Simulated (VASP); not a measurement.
Level of theory: LDA (Ceperley-Alder, Perdew-Zunger), VASP's LDA PAW potentials (set 64) (plane waves; VASP 6.6.1).

A VASP calculation is set up with these files.

File POSCAR:
```
ZnS
1.0
  5.1349848979   0.0000000000   0.0000000000
  0.0000000000   3.6361709892   0.0000000000
  0.0000000000   0.0000000000   3.8481314852
Zn S
2 2
Cartesian
  0.0304793509   0.0000000000   0.0000000000
  2.5979717998   1.8180854946   1.9240657426
  1.2532668736   0.0000000000   1.9240657426
  3.8207593225   1.8180854946   0.0000000000
```

INCAR:
```
SYSTEM = ZnS
PREC = Accurate
ENCUT = 500
EDIFF = 1E-6
NELM = 100
ALGO = Normal
LREAL = .FALSE.
LASPH = .TRUE.
ISMEAR = 0
SIGMA = 0.05
LMAXMIX = 4
LWAVE = .FALSE.
LCHARG = .FALSE.
IBRION = 2
ISIF = 3
NSW = 30
EDIFFG = -0.01
LATTICE_CONSTRAINTS = .FALSE. .FALSE. .TRUE.
```

KPOINTS:
```
Regular mesh
0
gamma
4 6 6
0 0 0
```

POTCAR, in this order: Zn S (LDA.64 set). Program: vasp_std.

The resulting files:

### OSZICAR
```
       N       E                     dE             d eps       ncg     rms          rms(c)
DAV:   1     0.234992134291E+03    0.23499E+03   -0.17640E+04  2112   0.199E+03
DAV:   2     0.477885453691E+01   -0.23021E+03   -0.22376E+03  2190   0.379E+02
DAV:   3    -0.167498014708E+02   -0.21529E+02   -0.21443E+02  2568   0.120E+02
DAV:   4    -0.172386654838E+02   -0.48886E+00   -0.48840E+00  2472   0.184E+01
DAV:   5    -0.172478202367E+02   -0.91548E-02   -0.91539E-02  2534   0.253E+00    0.120E+01
DAV:   6    -0.163636256576E+02    0.88419E+00   -0.21737E+00  3028   0.470E+01    0.888E+00
DAV:   7    -0.163727623829E+02   -0.91367E-02   -0.20617E+00  2190   0.886E+00    0.360E+00
DAV:   8    -0.163444160577E+02    0.28346E-01   -0.92706E-02  2874   0.329E+00    0.124E+00
DAV:   9    -0.163424316193E+02    0.19844E-02   -0.25611E-02  2844   0.213E+00    0.310E-01
DAV:  10    -0.163424719857E+02   -0.40366E-04   -0.73606E-04  2552   0.378E-01    0.197E-01
DAV:  11    -0.163424897220E+02   -0.17736E-04   -0.10216E-04  2514   0.101E-01    0.822E-02
DAV:  12    -0.163424845176E+02    0.52044E-05   -0.15867E-05  2430   0.258E-02    0.160E-02
DAV:  13    -0.163424845714E+02   -0.53813E-07   -0.55455E-07  1326   0.526E-03
   1 F= -.16342485E+02 E0= -.16342485E+02  d E =-.163425E+02
```

File OUTCAR:
```
------------------------ aborting loop because EDIFF is reached ----------------------------------------
  FORCE on cell =-STRESS in cart. coord.  units (eV):
  Direction    XX          YY          ZZ          XY          YZ          ZX
  --------------------------------------------------------------------------------------
  Total        1.8174897      2.6411437     -0.0148961      0.0000000      0.0000000      0.0000000
  in kB       40.5274391     58.8937549     -0.3321617      0.0000000      0.0000000      0.0000000
  external PRESSURE =      33.0296775 kB  Pullay stress =       0.0000000 kB
  volume of cell :       71.85
      direct lattice vectors                 reciprocal lattice vectors
     5.134984898  0.000000000  0.000000000     0.194742540  0.000000000  0.000000000
     0.000000000  3.636170989  0.000000000     0.000000000  0.275014570  0.000000000
     0.000000000  0.000000000  3.848131485     0.000000000  0.000000000  0.259866380
  FREE ENERGIE OF THE ION-ELECTRON SYSTEM (eV)
  ---------------------------------------------------
  free  energy   TOTEN  =       -16.3424845714 eV

  energy  without entropy=      -16.3424845714  energy(sigma->0) =      -16.34248457

 reached required accuracy - stopping structural energy minimisation
```
(Selected blocks of OUTCAR.)

The compound is ZnS in the zinc blende structure. This cell is a film held at an in-plane strain of -3 % and -3 %.
